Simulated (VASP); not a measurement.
VASP runs on ZrB2 (space group P6/mmm) share one base input (PBEsol GGA, plane waves, VASP's PBE PAW potentials (set 64)) and change the settings named in each case.

POSCAR:
```
ZrB2
3.2124780
  0.5000000000  -0.8660255417   0.0000000000
  0.5000000000   0.8660255417   0.0000000000
  0.0000000000   0.0000000000   1.1135646688
Zr B
1 2
Cart
  0.0000000000   0.0000000000   0.0000000000
  0.5000000000   0.2886757579   0.5567823344
  0.5000000000  -0.2886757579   0.5567823344
```

### INCAR
```
! general
SYSTEM   =  ZrB2
PREC     =  Accurate
ENCUT    =  400
LREAL    =  .False.
LASPH    =  .True.

! electronic loop
EDIFF    =  1E-6
NELM     =  100
ALGO     =  Normal
LMAXMIX  =  4

! smearing
ISMEAR   =  0
SIGMA    =  0.272

! functional
GGA      =  PS

! ions
ISIF     =  2

! output
LWAVE    =  .False.
LCHARG   =  .False.
```

### KPOINTS
```
Automatic mesh
0
Gamma
14 14 11
0 0 0
```

POTCAR, in this order: Zr_sv B (PBE.64 set). Program: vasp_std.

```tsv
change	E(σ→0) (eV/atom)	pressure (GPa)	−TS (eV)
base run	-8.7777	-12.36	-0.0106
GGA removed, POTCAR Zr_sv B (LDA.64 set)	-9.1191	-16.64	-0.0107
GGA_COMPAT = .FALSE., LNONCOLLINEAR = .TRUE., LSORBIT = .TRUE., MAGMOM = 0.0 0.0 0.0 0.0 0.0 0.0 0.0 0.0 0.0, program vasp_ncl	-8.8010	-12.36	-0.0106
KPOINTS 3×3×2 Γ-centred mesh	-8.7914	-12.92	-0.0217
```
 Energies of different potentials or functionals have different zeros.  At 400 eV the pressure can carry a Pulay error.

Left out are runs that ran out of time, are held back, or changed the cell or the kind of run, fixed moments of cells without a moment, rows past the twelfth, gaps on odd meshes, pressures of charged cells and columns that move by less than the noise.

The structure is a typed ZrB2 crystal. The cell was not relaxed at this level, its lattice was scaled by up to 2.5 %.
